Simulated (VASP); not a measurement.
# ReTc (Imma) in VASP: further runs

ReTc is run at these levels: PBEsol; tasks: single point, relaxation of cell and atoms.

Program: VASP 6.6.1. These are calculated values, not measurements. Logs are shortened: lines on timing, memory, paths and dates and some standing lists are left out, and cuts for length are marked.

## (1) The cell of the first run

It takes space group Imma (No. 74, orthorhombic). Conventional cell: a = 5.454 Å, b = 7.716 Å, c = 5.454 Å, α = 90.00°, β = 90.00°, γ = 90.00°. Tc (site symmetry 2/m) has 8 Re at 2.73 Å and 4 Tc at 2.73 Å within 3.6 Å. Tc (site symmetry 2/m) has 6 Re at 2.73 Å and 6 Tc at 2.73 Å within 3.6 Å. Within 3.6 Å of Re (site symmetry 2/m) lie 8 Tc at 2.73 Å and 4 Re at 2.73 Å. Within 3.6 Å of Re (site symmetry 2/m) lie 6 Tc at 2.73 Å and 6 Re at 2.73 Å.

## (2) Single point, PBEsol

File INCAR:

```
SYSTEM = ReTc
  PREC = Accurate
  ENCUT = 520
  EDIFF = 1E-6
  ISMEAR = -1
  SIGMA = 0.1
  LREAL = .False.
  LASPH = .True.
  NELM = 100
  ALGO = Normal
  ISIF = 2
  LWAVE = .False.
  LCHARG = .True.
  GGA = PS
  LELF = .True.
  LVHAR = .True.
  NBANDS = 50
```

File KPOINTS:

```
regular mesh
0
Gamma
  4 4 4
  0 0 0
```

File POSCAR:

```
ReTc
1.0
   -0.0000178538      3.8563305695      3.8582494362
    3.8563305695     -0.0000178538      3.8582494362
    3.8563127157      3.8563127157      0.0000000000
Tc Re
4 4
Direct
    0.0000000000      0.0000000000      0.0000000000
    0.0000000000      0.5000000000      0.5000000000
    0.5000000000      0.0000000000      0.5000000000
    0.5000000000      0.5000000000      0.5000000000
    0.0000000000      0.0000000000      0.5000000000
    0.0000000000      0.5000000000      0.0000000000
    0.5000000000      0.0000000000      0.0000000000
    0.5000000000      0.5000000000      0.0000000000
```

Potentials or basis: VASP PAW PBE potentials, release 64 (Tc_pv, Re).

Run with:

```bash
cat potpaw_PBE.64/Tc_pv/POTCAR potpaw_PBE.64/Re/POTCAR > POTCAR
mpirun -np 1 vasp_std > vasp.out
```

OUTCAR:

```text
SYSTEM = ReTc
   PREC = Accurate
   ENCUT = 520
   EDIFF = 1E-6
   ISMEAR = -1
   LREAL = .False.
   LASPH = .True.
   NELM = 100
   ISIF = 2
   GGA = PS

 ion  position               nearest neighbor table
   1  0.000  0.000  0.000-   5 2.73   5 2.73   8 2.73   8 2.73   6 2.73   7 2.73   7 2.73   6 2.73
                             2 2.73   3 2.73   2 2.73   3 2.73
   2  0.000  0.500  0.500-   6 2.73   6 2.73   3 2.73   3 2.73   4 2.73   5 2.73   5 2.73   4 2.73
                             8 2.73   1 2.73   1 2.73   8 2.73
   3  0.500  0.000  0.500-   7 2.73   7 2.73   2 2.73   2 2.73   4 2.73   4 2.73   5 2.73   5 2.73
                             8 2.73   1 2.73   1 2.73   8 2.73
   4  0.500  0.500  0.500-   8 2.73   8 2.73   5 2.73   5 2.73   3 2.73   2 2.73   2 2.73   3 2.73
                             7 2.73   7 2.73   6 2.73   6 2.73
   5  0.000  0.000  0.500-   1 2.73   1 2.73   4 2.73   4 2.73   2 2.73   3 2.73   3 2.73   2 2.73
                             6 2.73   6 2.73   7 2.73   7 2.73
   6  0.000  0.500  0.000-   2 2.73   2 2.73   7 2.73   7 2.73   1 2.73   8 2.73   1 2.73   8 2.73
                             5 2.73   4 2.73   4 2.73   5 2.73
   7  0.500  0.000  0.000-   3 2.73   3 2.73   6 2.73   6 2.73   8 2.73   8 2.73   1 2.73   1 2.73
                             5 2.73   4 2.73   5 2.73   4 2.73
   8  0.500  0.500  0.000-   4 2.73   4 2.73   1 2.73   1 2.73   7 2.73   7 2.73   6 2.73   6 2.73
                             2 2.73   3 2.73   2 2.73   3 2.73

  LATTYP: Found a base centered monoclinic cell.
 ALAT       =     9.4491613580
 B/A-ratio  =     0.5771623570
 C/A-ratio  =     0.5771570128
 COS(beta)  =    -0.5771570128

  Lattice vectors:

 A1 = (   0.0000178538,  -3.8563305695,  -3.8582494362)
 A2 = (  -3.8563305695,   0.0000178538,  -3.8582494362)
 A3 = (   3.8563127157,   3.8563127157,   0.0000000000)

Analysis of symmetry for initial positions (statically):
=====================================================================
 Subroutine PRICEL returns:
 Original cell was already a primitive cell.

 Routine SETGRP: Setting up the symmetry group for a
 base centered monoclinic supercell.

 Subroutine GETGRP returns: Found  4 space group operations
 (whereof  4 operations were pure point group operations)
 out of a pool of  4 trial point group operations.

The static configuration has the point symmetry C_2h.

Analysis of symmetry for dynamics (positions and initial velocities):
=====================================================================
 Subroutine PRICEL returns:
 Original cell was already a primitive cell.

 Routine SETGRP: Setting up the symmetry group for a
[... 125 lines left out ...]
   POTIM  = 0.5000    time-step for ionic-motion
   TEBEG  =    0.0;   TEEND  =   0.0 temperature during run
   PSTRESS=    0.0 pullay stress
   NELECT =      80.0000    total number of electrons
   NUPDOWN=      -1.0000    fix difference up-down
   EMIN   =  10.00;   EMAX   =-10.00  energy-range for DOS
   EFERMI =   0.00;   METHOD = LEGACY
   ISMEAR =    -1;   SIGMA  =   0.10  broadening in eV -4-tet -1-fermi 0-gaus
   EFERMI_NEDOS =   21; number of points for ismear=-14 and -15
   IALGO  =     38    algorithm
   IMIX   =      4    mixing-type and parameters
     AMIX     =   0.40;   BMIX     =  1.00
     AMIX_MAG =   1.60;   BMIX_MAG =  1.00
  volume/ion in A,a.u.               =      14.34        96.80
  Fermi-wavevector in a.u.,A,eV,Ry     =   1.451605  2.743136 28.669626  2.107158
  Thomas-Fermi vector in A             =   2.569083
   LORBIT       =      0    0 simple, 1 ext, 2 COOP (PROOUT), +10 PAW based schemes
   GGA     = PS    functional components
   LHFCALC =     F    Hartree Fock is set to
   AEXX    =    0.0000 exact exchange contribution
   IVDW    =     0    specifies the selected vdW correction
   LEPSILON=     F    determine dielectric tensor
   LRPA    =     F    only Hartree local field effects (RPA)
 non-spin polarized calculation
  energy-cutoff  :      520.00
  volume of cell :      114.75
 maximum number of plane-waves:      3119
 NGX is ok and might be reduce to    42
   NGX = 21   NGY = 21   NGZ = 21

 number of electron      79.9999990 magnetization

 Free energy of the ion-electron system (eV)
  ---------------------------------------------------
  ext. energy  EPLUGINS =         0.00000000
  ---------------------------------------------------
  free energy    TOTEN  =       -98.10309591 eV

  energy without entropy =      -97.83933485  energy(sigma->0) =      -97.97121538

 E-fermi :  10.5280     XC(G=0): -13.9483

 val. band max:       10.4982077032   @ k =   0.5000   0.0000   0.0000
 cond. band min:      10.5340152146   @ k =  -0.0000  -0.0000   0.5000
 fundamental gap:      0.0358075114
 Fermi energy:        10.5279909248

 k-point     1 :       0.0000    0.0000    0.0000
  band No.  band energies     occupation
      1     -28.9044      2.00000
      2     -28.7505      2.00000
      3     -28.5862      2.00000
      4     -28.5148      2.00000
      5     -28.4953      2.00000
      6     -28.3455      2.00000
[... 1261 lines left out ...]
     49      12.9406      0.00000
     50      13.1190      0.00000

------------------------ aborting loop because EDIFF is reached ----------------------------------------

  FORCE on cell =-STRESS in cart. coord.  units (eV):
  Direction    XX          YY          ZZ          XY          YZ          ZX
  --------------------------------------------------------------------------------------
  -------------------------------------------------------------------------------------
  Total       -0.1396679     -0.1396679     -0.1732228      0.0308126     -0.0000946     -0.0000946
  in kB       -1.9500166     -1.9500166     -2.4185047      0.4301992     -0.0013203     -0.0013206
  external PRESSURE =      -2.1061793 kB  Pullay stress =       0.0000000 kB

 VOLUME and BASIS-vectors are now :
 -----------------------------------------------------------------------------
  energy-cutoff  :      520.00
  volume of cell :      114.75
      direct lattice vectors                 reciprocal lattice vectors
    -0.000017854  3.856330569  3.858249436    -0.129656334  0.129656334  0.129592451
     3.856330569 -0.000017854  3.858249436     0.129656334 -0.129656334  0.129592451
     3.856312716  3.856312716  0.000000000     0.129657535  0.129657535 -0.129592451

 POSITION                                       TOTAL-FORCE (eV/Angst)
 -----------------------------------------------------------------------------------
      0.00000      0.00000      0.00000        -0.000000      0.000000      0.000000
      3.85632      1.92815      1.92912        -0.000000     -0.000000      0.000000
      1.92815      3.85632      1.92912         0.000000      0.000000      0.000000
      3.85631      3.85631      3.85825        -0.000000      0.000000      0.000000
      1.92816      1.92816      0.00000        -0.000000      0.000000      0.000000
      1.92817     -0.00001      1.92912         0.000000      0.000000      0.000000
     -0.00001      1.92817      1.92912        -0.000000     -0.000000     -0.000000
      1.92816      1.92816      3.85825        -0.000000      0.000000     -0.000000
 -----------------------------------------------------------------------------------
    total drift:                               -0.000000      0.000000     -0.000000

  FREE ENERGIE OF THE ION-ELECTRON SYSTEM (eV)
  ---------------------------------------------------
  free  energy   TOTEN  =       -98.1030959077 eV

  energy  without entropy=      -97.8393348472  energy(sigma->0) =      -97.97121538
```

stdout:

```text
POSCAR found type information on POSCAR TcRe
 POSCAR found :  2 types and       8 ions
 scaLAPACK will be used
 -----------------------------------------------------------------------------
|                                                                             |
|                                                                             |
[... 26 lines left out ...]
|                                                                             |
 -----------------------------------------------------------------------------

 LDA part: xc-table for (Slater+PW92), standard interpolation
 POSCAR, INCAR and KPOINTS ok, starting setup
 FFT: planning ... GRIDC
 FFT: planning ... GRID_SOFT
 FFT: planning ... GRID
 WAVECAR not read
 entering main loop
```

Run time: 2.1 min. Hardware: 1 thread of Intel Xeon 6975P-C (Granite Rapids), shared host; peak memory 0.31 GiB.

What came out:

```
Free energy            : -98.1031 eV
Pressure               : -0.2 GPa
Band gap on the k mesh : zero (bands 40 and 41 overlap by 1.63 eV)
```

Levels at points of the mesh, in eV from the Fermi level:
| k point | band 36 | band 37 | band 38 | band 39 | band 40 | band 41 | band 42 | band 43 | band 44 | band 45 |
| --- | --- | --- | --- | --- | --- | --- | --- | --- | --- | --- |
| (0.00, 0.00, 0.00) | 0.69 | 0.70 | 0.84 | 0.99 | 1.00 | 2.83 | 3.01 | 3.09 | 3.29 | 3.32 |
| (0.50, 0.00, 0.00) | -1.50 | -1.49 | -1.49 | -0.03 | -0.03 | 0.04 | 0.04 | 0.17 | 0.17 | 1.16 |
| (0.50, 0.50, 0.00) | -1.09 | -0.62 | -0.49 | -0.48 | -0.33 | 0.18 | 0.23 | 0.23 | 0.23 | 0.24 |
| (0.00, 0.00, 0.50) | -1.50 | -1.50 | -1.49 | -0.11 | 0.01 | 0.01 | 0.09 | 0.10 | 0.27 | 1.03 |
| (0.50, 0.50, 0.50) | -1.50 | -1.50 | -1.49 | -0.11 | 0.01 | 0.01 | 0.09 | 0.10 | 0.27 | 1.04 |
| (0.50, 0.00, 0.50) | -1.08 | -0.61 | -0.50 | -0.47 | -0.35 | 0.09 | 0.10 | 0.19 | 0.29 | 0.33 |

Caveat: the PAW data sets were made with another functional, which shifts forces and pressure a little; spin-orbit coupling is left out, which moves the levels of the heavy elements.

## (3) Relaxation of cell and atoms, PBEsol

File INCAR:

```
  PREC = Accurate
  ENCUT = 600
  EDIFF = 1E-6
  ISMEAR = -1
  SIGMA = 0.1
  LREAL = False
  LASPH = True
  NELM = 100
  ALGO = Normal
  ISIF = 3
  LWAVE = False
  LCHARG = False
  GGA = PS
  IBRION = 2
  NSW = 80
  EDIFFG = -0.03
```

File KPOINTS:

```
Automatic mesh
0
Gamma
  4 4 4
```

POSCAR is that of step 2.

Potentials or basis: VASP PAW PBE potentials, release 64 (Tc_pv, Re).

Run with:

```bash
cat potpaw_PBE.64/Tc_pv/POTCAR potpaw_PBE.64/Re/POTCAR > POTCAR
mpirun -np 1 vasp_std > vasp.out
```

OUTCAR:

```text
PREC = Accurate
   ENCUT = 600
   EDIFF = 1E-6
   ISMEAR = -1
   LREAL = False
   LASPH = True
   NELM = 100
   ISIF = 3
   GGA = PS
   IBRION = 2
   NSW = 80
   EDIFFG = -0.03

 ion  position               nearest neighbor table
   1  0.000  0.000  0.000-   5 2.73   5 2.73   8 2.73   8 2.73   6 2.73   7 2.73   7 2.73   6 2.73
                             2 2.73   3 2.73   2 2.73   3 2.73
   2  0.000  0.500  0.500-   6 2.73   6 2.73   3 2.73   3 2.73   4 2.73   5 2.73   5 2.73   4 2.73
                             8 2.73   1 2.73   1 2.73   8 2.73
   3  0.500  0.000  0.500-   7 2.73   7 2.73   2 2.73   2 2.73   4 2.73   4 2.73   5 2.73   5 2.73
[... 1449 lines left out ...]
  external PRESSURE =      -0.9077499 kB  Pullay stress =       0.0000000 kB

 VOLUME and BASIS-vectors are now :
 -----------------------------------------------------------------------------
  energy-cutoff  :      600.00
  volume of cell :      114.75
      direct lattice vectors                 reciprocal lattice vectors
    -0.000017854  3.856330569  3.858249436    -0.129656334  0.129656334  0.129592451
     3.856330569 -0.000017854  3.858249436     0.129656334 -0.129656334  0.129592451
     3.856312716  3.856312716  0.000000000     0.129657535  0.129657535 -0.129592451

 POSITION                                       TOTAL-FORCE (eV/Angst)
 -----------------------------------------------------------------------------------
      0.00000      0.00000      0.00000        -0.000000     -0.000000     -0.000000
      3.85632      1.92815      1.92912        -0.000000     -0.000000     -0.000000
      1.92815      3.85632      1.92912        -0.000000     -0.000000     -0.000000
      3.85631      3.85631      3.85825        -0.000000      0.000000     -0.000000
      1.92816      1.92816      0.00000        -0.000000      0.000000     -0.000000
      1.92817     -0.00001      1.92912         0.000000     -0.000000     -0.000000
     -0.00001      1.92817      1.92912         0.000000     -0.000000     -0.000000
      1.92816      1.92816      3.85825         0.000000     -0.000000      0.000000
 -----------------------------------------------------------------------------------
    total drift:                               -0.000000     -0.000000      0.000000

  FREE ENERGIE OF THE ION-ELECTRON SYSTEM (eV)
  ---------------------------------------------------
  free  energy   TOTEN  =       -98.1082455907 eV

  energy  without entropy=      -97.8445245010  energy(sigma->0) =      -97.97638505

 reached required accuracy - stopping structural energy minimisation
```

OSZICAR:

```text
N       E                     dE             d eps       ncg     rms          rms(c)
DAV:   1     0.115873499778E+04    0.11587E+04   -0.42995E+04  4368   0.220E+03
DAV:   2     0.890553254280E+01   -0.11498E+04   -0.11215E+04  4456   0.981E+02
DAV:   3    -0.880539055589E+02   -0.96959E+02   -0.89760E+02  4280   0.411E+02
[... 17 lines left out ...]
DAV:  21    -0.981082381911E+02   -0.45510E-05   -0.45588E-05  1704   0.143E-02    0.234E-03
DAV:  22    -0.981082411906E+02   -0.29996E-05   -0.30268E-05  1704   0.141E-02    0.279E-03
DAV:  23    -0.981082432456E+02   -0.20550E-05   -0.20434E-05  1680   0.113E-02    0.204E-03
DAV:  24    -0.981082446387E+02   -0.13931E-05   -0.13876E-05  1656   0.119E-02    0.261E-03
DAV:  25    -0.981082455907E+02   -0.95193E-06   -0.95002E-06  1656   0.907E-03
   1 F= -.98108246E+02 E0= -.97976385E+02  d E =-.981082E+02
```

CONTCAR:

```text
ReTc
   1.00000000000000
    -0.0000178538000000    3.8563305694999999    3.8582494361999999
     3.8563305694999999   -0.0000178538000000    3.8582494361999999
     3.8563127157000001    3.8563127157000001    0.0000000000000000
  Tc              Re
     4     4
Direct
     0.0000000000000000    0.0000000000000000    0.0000000000000000
     0.0000000000000000    0.5000000000000000    0.5000000000000000
     0.5000000000000000    0.0000000000000000    0.5000000000000000
     0.5000000000000000    0.5000000000000000    0.5000000000000000
     0.0000000000000000    0.0000000000000000    0.5000000000000000
     0.0000000000000000    0.5000000000000000    0.0000000000000000
     0.5000000000000000    0.0000000000000000    0.0000000000000000
     0.5000000000000000    0.5000000000000000    0.0000000000000000

  0.00000000E+00  0.00000000E+00  0.00000000E+00
  0.00000000E+00  0.00000000E+00  0.00000000E+00
  0.00000000E+00  0.00000000E+00  0.00000000E+00
  0.00000000E+00  0.00000000E+00  0.00000000E+00
  0.00000000E+00  0.00000000E+00  0.00000000E+00
  0.00000000E+00  0.00000000E+00  0.00000000E+00
  0.00000000E+00  0.00000000E+00  0.00000000E+00
  0.00000000E+00  0.00000000E+00  0.00000000E+00
```

Wall time 3 min (1 thread of Intel Xeon 6975P-C (Granite Rapids), shared host); peak memory 0.39 GiB.

What came out:

```yaml
Free_energy: -98.1082 eV
Pressure_after_relaxing: -0.1 GPa
Band_gap_on_the_k_mesh: zero (bands 40 and 41 overlap by 1.63 eV)
```

Final structure:
```
CELL_PARAMETERS angstrom
-0.00002 3.85633 3.85825
3.85633 -0.00002 3.85825
3.85631 3.85631 0.00000
ATOMIC_POSITIONS crystal
Tc 0.00000 0.00000 0.00000
Tc 0.00000 0.50000 0.50000
Tc 0.50000 0.00000 0.50000
Tc 0.50000 0.50000 0.50000
Re 0.00000 0.00000 0.50000
Re 0.00000 0.50000 0.00000
Re 0.50000 0.00000 0.00000
Re 0.50000 0.50000 0.00000
```

Levels at points of the mesh, in eV from the Fermi level:
```tsv
k point	band 37	band 38	band 39	band 40	band 41	band 42	band 43	band 44
(0.00, 0.00, 0.00)	0.70	0.84	0.99	1.00	2.83	3.01	3.07	3.27
(0.50, 0.00, 0.00)	-1.49	-1.49	-0.03	-0.03	0.04	0.04	0.17	0.17
(0.50, 0.50, 0.00)	-0.62	-0.49	-0.48	-0.33	0.18	0.23	0.23	0.23
(0.00, 0.00, 0.50)	-1.50	-1.49	-0.11	0.01	0.01	0.09	0.10	0.27
(0.50, 0.50, 0.50)	-1.50	-1.49	-0.11	0.01	0.01	0.09	0.10	0.27
(0.50, 0.00, 0.50)	-0.61	-0.50	-0.47	-0.35	0.09	0.10	0.19	0.29
```

Caveat: the highest band is partly filled, so the run has too few bands; the PAW data sets were made with another functional, which shifts forces and pressure a little; spin-orbit coupling is left out, which moves the levels of the heavy elements.

(Continued in part 2 of 2.)

The gap in the log of VASP goes by the Fermi energy; the results here count the filled bands.